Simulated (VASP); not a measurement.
Output of a VASP run:

File OSZICAR:
```
       N       E                     dE             d eps       ncg     rms          rms(c)
DAV:   1     0.871852142176E+02    0.87185E+02   -0.72041E+03  5390   0.132E+03
DAV:   2    -0.818271152474E+01   -0.95368E+02   -0.92806E+02  5444   0.327E+02
DAV:   3    -0.137289269228E+02   -0.55462E+01   -0.53088E+01  8490   0.770E+01
DAV:   4    -0.139237900822E+02   -0.19486E+00   -0.19189E+00  6827   0.124E+01
DAV:   5    -0.139326499579E+02   -0.88599E-02   -0.88517E-02  7801   0.241E+00    0.969E+00
DAV:   6    -0.124955024731E+02    0.14371E+01   -0.12569E+01  6743   0.385E+01    0.337E+00
DAV:   7    -0.123567554435E+02    0.13875E+00   -0.11995E+00  6301   0.117E+01    0.189E+00
DAV:   8    -0.123451595683E+02    0.11596E-01   -0.15239E-01  6179   0.443E+00    0.514E-01
DAV:   9    -0.123433565085E+02    0.18031E-02   -0.28926E-02  6586   0.225E+00    0.231E-01
DAV:  10    -0.123434916277E+02   -0.13512E-03   -0.17078E-03  6772   0.483E-01    0.548E-02
DAV:  11    -0.123434717225E+02    0.19905E-04   -0.46382E-04  7201   0.235E-01    0.453E-02
DAV:  12    -0.123434737926E+02   -0.20701E-05   -0.26237E-05  6272   0.565E-02    0.129E-02
DAV:  13    -0.123434731197E+02    0.67287E-06   -0.16491E-06  7562   0.121E-02    0.749E-03
DAV:  14    -0.123434732174E+02   -0.97681E-07   -0.60795E-07  5978   0.980E-03
   1 F= -.12343473E+02 E0= -.12343700E+02  d E =0.681473E-03
```

File OUTCAR:
```
------------------------ aborting loop because EDIFF is reached ----------------------------------------
  FORCE on cell =-STRESS in cart. coord.  units (eV):
  Direction    XX          YY          ZZ          XY          YZ          ZX
  --------------------------------------------------------------------------------------
  Total        0.0620758      0.1488132      0.2862943      0.0000000      0.0000000      0.0000000
  in kB        3.0732481      7.3674410     14.1738535      0.0000000      0.0000000      0.0000000
  external PRESSURE =       8.2048475 kB  Pullay stress =       0.0000000 kB
  volume of cell :       32.36
      direct lattice vectors                 reciprocal lattice vectors
     2.823348173  0.000000000  0.000000000     0.354189402  0.000000000  0.000000000
     0.000000000  2.823348173  0.000000000     0.000000000  0.354189402  0.000000000
     0.000000000  0.000000000  4.059817265     0.000000000  0.000000000  0.246316505
 POSITION                                       TOTAL-FORCE (eV/Angst)
 -----------------------------------------------------------------------------------
      0.00000      0.00000      0.00000         0.666876      0.000000      0.000000
      1.56167      1.41167      2.02991        -0.666876      0.000000      0.000000
 -----------------------------------------------------------------------------------
    total drift:                                0.000160     -0.000000     -0.000000
  FREE ENERGIE OF THE ION-ELECTRON SYSTEM (eV)
  ---------------------------------------------------
  free  energy   TOTEN  =       -12.3434732174 eV

  energy  without entropy=      -12.3441546901  energy(sigma->0) =      -12.34370037
```
(Selected blocks of OUTCAR.)

**POSCAR**
```
TiAl
1
    2.8233481733     0.0000000000     0.0000000000
    0.0000000000     2.8233481733     0.0000000000
    0.0000000000     0.0000000000     4.0598172652
Ti Al
1 1
Direct
  0.0000000000   0.0000000000   0.0000000000
  0.5531284102   0.5000000000   0.5000000000
```

### Question
Write an INCAR and KPOINTS that could have produced this output.

### Answer
This is not unique; one that fits is the input of the run itself, PBE GGA, plane waves, VASP's PBE PAW potentials (set 64).

**KPOINTS**
```
K-points
0
G
  12 12 8
0 0 0
```

**INCAR**
```
ALGO = Normal
EDIFF = 1E-7
ENCUT = 480
GGA = PE
ISIF = 2
ISMEAR = 1
LASPH = .TRUE.
LCHARG = .FALSE.
LMAXMIX = 4
LREAL = .FALSE.
LWAVE = .FALSE.
NELM = 100
PREC = Accurate
SIGMA = 0.1
SYSTEM = TiAl
```

POTCAR, in this order: Ti_sv Al (PBE.64 set). Program: vasp_std.

The compound is TiAl in the L1_0 structure. This cell was strained or had an atom moved on purpose. The electron count is odd and the run is not spin-polarised, which forces a metal.
